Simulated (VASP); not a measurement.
Output of a VASP run:

### OSZICAR
```
       N       E                     dE             d eps       ncg     rms          rms(c)
DAV:   1     0.124957259740E+03    0.12496E+03   -0.11162E+04  2216   0.963E+02
DAV:   2    -0.339426000511E+02   -0.15890E+03   -0.14743E+03  2192   0.375E+02
DAV:   3    -0.467571259020E+02   -0.12815E+02   -0.12221E+02  3020   0.732E+01
DAV:   4    -0.472091207044E+02   -0.45199E+00   -0.41277E+00  2720   0.135E+01
DAV:   5    -0.472381784868E+02   -0.29058E-01   -0.27835E-01  2648   0.190E+00    0.357E+01
DAV:   6    -0.450894622384E+02    0.21487E+01   -0.27363E+00  2360   0.112E+01    0.169E+01
DAV:   7    -0.444967844433E+02    0.59268E+00   -0.23403E+00  2768   0.103E+01    0.147E+00
DAV:   8    -0.444578355973E+02    0.38949E-01   -0.28425E-01  3188   0.462E+00    0.527E-01
DAV:   9    -0.444483307613E+02    0.95048E-02   -0.21279E-02  2464   0.124E+00    0.262E-01
DAV:  10    -0.444478141594E+02    0.51660E-03   -0.55481E-03  3172   0.584E-01    0.177E-01
DAV:  11    -0.444475889049E+02    0.22525E-03   -0.21595E-03  3096   0.367E-01    0.624E-02
DAV:  12    -0.444475755027E+02    0.13402E-04   -0.57807E-04  3168   0.201E-01    0.381E-02
DAV:  13    -0.444475495809E+02    0.25922E-04   -0.12593E-04  3220   0.913E-02    0.128E-02
DAV:  14    -0.444475300278E+02    0.19553E-04   -0.11259E-05  2584   0.326E-02    0.716E-03
DAV:  15    -0.444475261970E+02    0.38308E-05   -0.12413E-06  1336   0.104E-02    0.318E-03
DAV:  16    -0.444475258025E+02    0.39452E-06   -0.28744E-07  1244   0.491E-03
   1 F= -.44447526E+02 E0= -.44437388E+02  d E =-.202759E-01
```

**OUTCAR**
```
------------------------ aborting loop because EDIFF is reached ----------------------------------------
  FORCE on cell =-STRESS in cart. coord.  units (eV):
  Direction    XX          YY          ZZ          XY          YZ          ZX
  --------------------------------------------------------------------------------------
  Total        2.8180772      2.9792652      1.3536623     -0.1175305      0.0262813     -0.0760037
  in kB       80.2544254     84.8448072     38.5501830     -3.3470839      0.7484491     -2.1644678
  external PRESSURE =      67.8831385 kB  Pullay stress =       0.0000000 kB
  volume of cell :       56.26
      direct lattice vectors                 reciprocal lattice vectors
     2.723003000  0.000000000  0.000000000     0.367241608  0.212027099  0.000000000
    -1.361502000  2.358190000  0.000000000     0.000000000  0.424054041  0.000000000
     0.000000000  0.000000000  8.761280000     0.000000000  0.000000000  0.114138573
 POSITION                                       TOTAL-FORCE (eV/Angst)
 -----------------------------------------------------------------------------------
     -1.31049      2.35482      8.75856        -0.389822     -0.006779     -0.024440
      2.68847      0.01351      4.43316         0.227426     -0.095394     -1.159285
     -0.01500      1.55155      2.17289         0.200529      0.169764      0.293042
      1.36002      0.79650      6.53859        -0.038133     -0.067591      0.890682
 -----------------------------------------------------------------------------------
    total drift:                               -0.000021     -0.000018     -0.000261
  FREE ENERGIE OF THE ION-ELECTRON SYSTEM (eV)
  ---------------------------------------------------
  free  energy   TOTEN  =       -44.4475258025 eV

  energy  without entropy=      -44.4272499344  energy(sigma->0) =      -44.43738787
```
(Selected blocks of OUTCAR.)

POSCAR:
```
Os
1
    2.7230030000     0.0000000000     0.0000000000
   -1.3615020000     2.3581900000     0.0000000000
    0.0000000000     0.0000000000     8.7612800000
Os
4
Direct
  0.0180190000  -0.0014300000  -0.0003100000
 -0.0098170000   0.0057300000   0.5059950000
  0.3234620000   0.6579430000   0.2480100000
  0.6683360000   0.3377570000   0.7463050000
```

Write an INCAR and KPOINTS that could have produced this output.

One answer among several that fit: the input of the run itself, PBE GGA, plane waves, VASP's PBE PAW potentials (set 64).

File KPOINTS:
```
Automatic mesh
0
Gamma
7 7 2
0 0 0
```

### INCAR
```
! general
SYSTEM =Os
PREC   =Accurate
ENCUT  =300
LREAL  =.FALSE.
LASPH  =.TRUE.

! electronic loop
EDIFF  =1E-6
NELM   =100
ALGO   =Normal
LMAXMIX=6

! smearing
ISMEAR =0
SIGMA  =0.1

! functional
GGA    =PE

! ions
ISIF   =2

! output
LWAVE  =.FALSE.
LCHARG =.FALSE.
```

POTCAR, in this order: Os (PBE.64 set). Program: vasp_std.

At this cut-off the stress carries a Pulay error, which pulls relaxed volumes low.

The structure was generated: Os was put into an ordered model structure, which need not be its known phase. The cell was not relaxed at this level, atoms are displaced from their ideal sites. The k-mesh is coarse (spacing up to 0.38 per Å, 2π included), so the numbers may not be converged in it. VASP warned that the highest band is occupied, so more bands are needed.
